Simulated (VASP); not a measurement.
Output of a VASP run:

**OUTCAR**
```
 ion  position               nearest neighbor table
   1  0.667  0.333  0.288-
   2  0.333  0.667  0.349-
   3  0.000  0.000  0.409-
   4  0.667  0.333  0.470-
   5  0.333  0.667  0.530-
   6  0.000  0.000  0.591-
   7  0.667  0.333  0.651-
   8  0.333  0.667  0.712-
  LATTYP: Found a hexagonal cell.
 ALAT       =     8.6968131441
 C/A-ratio  =     3.3717802734
 Subroutine PRICEL returns:
 Original cell was already a primitive cell.
 Subroutine GETGRP returns: Found 12 space group operations
The static configuration has the point symmetry D_3d.
The dynamic configuration has the point symmetry D_3d.
 Subroutine INISYM returns: Found 12 space group operations
 Subroutine IBZKPT returns following result:
 Found      4 irreducible k-points:

 Following reciprocal coordinates:
            Coordinates               Weight
  0.000000  0.000000  0.000000      1.000000
  0.250000 -0.000000  0.000000      6.000000
  0.500000 -0.000000  0.000000      3.000000
  0.250000  0.250000  0.000000      6.000000
   k-points           NKPTS =      4   k-points in BZ     NKDIM =      4   number of bands    NBANDS=     43
   number of dos      NEDOS =    301   number of ions     NIONS =      8
   total plane-waves  NPLWV = 331776
   dimension x,y,z NGX =    48 NGY =   48 NGZ =  144
   dimension x,y,z NGXF=    96 NGYF=   96 NGZF=  288
   ions per type =               8
   PREC   = normal    normal or accurate (medium, high low for compatibility)
   ISTART =      0    job   : 0-new  1-cont  2-samecut
   ICHARG =      2    charge: 1-file 2-atom 10-const
   ISPIN  =      1    spin polarized calculation?
   LNONCOLLINEAR =      F non collinear calculations
   LSORBIT =      F    spin-orbit coupling
   INIWAV =      1    electr: 0-lowe 1-rand  2-diag
   ENCUT  =  400.0 eV  29.40 Ry    5.42 a.u.  14.18 14.18 47.82*2*pi/ulx,y,z
   NELM   =    100;   NELMIN=  4; NELMDL= -5     # of ELM steps
   EDIFF  = 0.1E-04   stopping-criterion for ELM
   LREAL  =      F    real-space projection
   NLSPLINE    = F    spline interpolate recip. space projectors
   LMAXMIX     =    4 max onsite mixed and CHGCAR
   VOSKOWN=      0    Vosko Wilk Nusair interpolation
   EDIFFG = -.3E-01   stopping-criterion for IOM
   NSW    =     50    number of steps for IOM
   NBLOCK =      1;   KBLOCK =     50    inner block; outer block
   IBRION =      2    ionic relax: 0-MD 1-quasi-New 2-CG
   NFREE  =      1    steps in history (QN), initial steepest desc. (CG)
   ISIF   =      2    stress and relaxation
   ISYM   =      2    0-nonsym 1-usesym 2-fastsym
   TEIN   =    0.0    initial temperature
   TEBEG  =    0.0;   TEEND  =   0.0 temperature during run
   SMASS  =  -3.00    Nose mass-parameter (am)
   PSTRESS=    0.0 pullay stress
   NELECT =      72.0000    total number of electrons
   EFERMI =   0.00;   METHOD = LEGACY
   ISMEAR =     1;   SIGMA  =   0.10  broadening in eV -4-tet -1-fermi 0-gaus
   IALGO  =     38    algorithm
   LDIAG  =      T    sub-space diagonalisation (order eigenvalues)
   IMIX   =      4    mixing-type and parameters
     AMIX     =   0.40;   BMIX     =  1.00
     AMIX_MAG =   1.60;   BMIX_MAG =  1.00
     AMIN     =   0.10
   GGA     = PE    functional components
   VOSKOWN =     0    Vosko Wilk Nusair interpolation
   LHFCALC =     F    Hartree Fock is set to
   LHFONE  =     F    Hartree Fock one center treatment
   AEXX    =    0.0000 exact exchange contribution
   IVDW    =     0    specifies the selected vdW correction
   LEPSILON=     F    determine dielectric tensor
   LRPA    =     F    only Hartree local field effects (RPA)
  energy-cutoff  :      400.00
  volume of cell :     1920.75
      direct lattice vectors                 reciprocal lattice vectors
     8.696813144  0.000000000  0.000000000     0.114984648  0.066386409  0.000000000
    -4.348406068  7.531661166  0.000000000     0.000000000  0.132772834  0.000000000
...
```

OSZICAR:
```
       N       E                     dE             d eps       ncg     rms          rms(c)
DAV:   1     0.638735841444E+03    0.63874E+03   -0.18634E+04   376   0.896E+02
DAV:   2     0.139960522386E+03   -0.49878E+03   -0.49449E+03   538   0.188E+02
DAV:   3     0.961214254043E+00   -0.13900E+03   -0.13864E+03   391   0.968E+01
DAV:   4    -0.639238004356E+01   -0.73536E+01   -0.73418E+01   424   0.293E+01
DAV:   5    -0.646579140506E+01   -0.73411E-01   -0.73385E-01   432   0.307E+00    0.840E-01
DAV:   6    -0.613268349974E+01    0.33311E+00   -0.16388E+00   400   0.232E+00    0.415E-01
DAV:   7    -0.613434609819E+01   -0.16626E-02   -0.13196E-01   432   0.904E-01    0.318E-01
DAV:   8    -0.612905054709E+01    0.52956E-02   -0.23817E-02   400   0.431E-01    0.153E-01
DAV:   9    -0.612791070786E+01    0.11398E-02   -0.13711E-02   408   0.273E-01    0.907E-02
DAV:  10    -0.612883176214E+01   -0.92105E-03   -0.17759E-03   408   0.135E-01    0.441E-02
DAV:  11    -0.612942929714E+01   -0.59753E-03   -0.72032E-04   392   0.697E-02    0.311E-02
DAV:  12    -0.613001439749E+01   -0.58510E-03   -0.41160E-04   384   0.415E-02    0.156E-02
DAV:  13    -0.613015073122E+01   -0.13633E-03   -0.22378E-04   360   0.309E-02    0.959E-03
DAV:  14    -0.613025698632E+01   -0.10626E-03   -0.12931E-04   256   0.203E-02    0.437E-03
DAV:  15    -0.613028370460E+01   -0.26718E-04   -0.15313E-05   296   0.767E-03    0.366E-03
DAV:  16    -0.613033307503E+01   -0.49370E-04   -0.28297E-05   234   0.878E-03    0.185E-03
DAV:  17    -0.613034143324E+01   -0.83582E-05   -0.37607E-06   256   0.390E-03
   1 F= -.61303414E+01 E0= -.61284751E+01  d E =-.613034E+01
```

OUTCAR:
```
------------------------ aborting loop because EDIFF is reached ----------------------------------------
  FORCE on cell =-STRESS in cart. coord.  units (eV):
  Direction    XX          YY          ZZ          XY          YZ          ZX
  --------------------------------------------------------------------------------------
  Total       -0.5271834     -0.5271834     -0.1179082     -0.0000000      0.0000000      0.0000000
  in kB       -0.4397461     -0.4397461     -0.0983522     -0.0000000      0.0000000      0.0000000
  external PRESSURE =      -0.3259481 kB  Pullay stress =       0.0000000 kB
  volume of cell :     1920.75
      direct lattice vectors                 reciprocal lattice vectors
     8.696813144  0.000000000  0.000000000     0.114984648  0.066386409  0.000000000
    -4.348406068  7.531661166  0.000000000     0.000000000  0.132772834  0.000000000
     0.000000000  0.000000000 29.323743001     0.000000000  0.000000000  0.034102059
 POSITION                                       TOTAL-FORCE (eV/Angst)
 -----------------------------------------------------------------------------------
      4.34841      2.51055      8.44858        -0.000000      0.000000      0.010630
     -0.00000      5.02111     10.22381        -0.000000      0.000000      0.000956
      0.00000      0.00000     11.99904        -0.000000      0.000000     -0.023408
      4.34841      2.51055     13.77427        -0.000000      0.000000      0.016353
     -0.00000      5.02111     15.54947         0.000000      0.000000     -0.016353
      0.00000      0.00000     17.32470        -0.000000      0.000000      0.023408
      4.34841      2.51055     19.09993         0.000000      0.000000     -0.000956
     -0.00000      5.02111     20.87516         0.000000      0.000000     -0.010630
 -----------------------------------------------------------------------------------
    total drift:                                0.000000     -0.000000      0.000000
  FREE ENERGIE OF THE ION-ELECTRON SYSTEM (eV)
  ---------------------------------------------------
  free  energy   TOTEN  =        -6.1303414332 eV

  energy  without entropy=       -6.1247423902  energy(sigma->0) =       -6.12847509

 reached required accuracy - stopping structural energy minimisation
```
(Selected blocks of OUTCAR.)

### POSCAR
```
Cs(111) slab
1
    8.6968131441     0.0000000000    -0.0000000000
   -4.3484060680     7.5316611663    -0.0000000000
    0.0000000000    -0.0000000000    29.3237430010
Cs
8
Direct
  0.6666670000   0.3333330000   0.2881140000
  0.3333330000   0.6666670000   0.3486530000
  0.0000000000   0.0000000000   0.4091920000
  0.6666670000   0.3333330000   0.4697310000
  0.3333330000   0.6666670000   0.5302690000
  0.0000000000   0.0000000000   0.5908080000
  0.6666670000   0.3333330000   0.6513470000
  0.3333330000   0.6666670000   0.7118860000
```

Question: Write an INCAR and KPOINTS that could have produced this output.

Answer: One answer among several that fit: the input of the run itself, PBE GGA, plane waves, VASP's PBE PAW potentials (set 64).

**INCAR**
```
ALGO = Normal
DIPOL = 0.5 0.5 0.5
EDIFF = 1E-5
EDIFFG = -0.03
ENCUT = 400
GGA = PE
IBRION = 2
IDIPOL = 3
ISIF = 2
ISMEAR = 1
LASPH = .TRUE.
LCHARG = .FALSE.
LDIPOL = .TRUE.
LMAXMIX = 4
LREAL = .FALSE.
LWAVE = .TRUE.
NELM = 100
NELMIN = 4
NSW = 50
PREC = Normal
SIGMA = 0.1
SYSTEM = Cs(111) slab
```

File KPOINTS:
```
Automatic mesh
0
Gamma
4 4 1
0 0 0
```

POTCAR, in this order: Cs_sv (PBE.64 set). Program: vasp_std.

The cell is a thin slab with vacuum, built from Cs (bcc): (111) face.
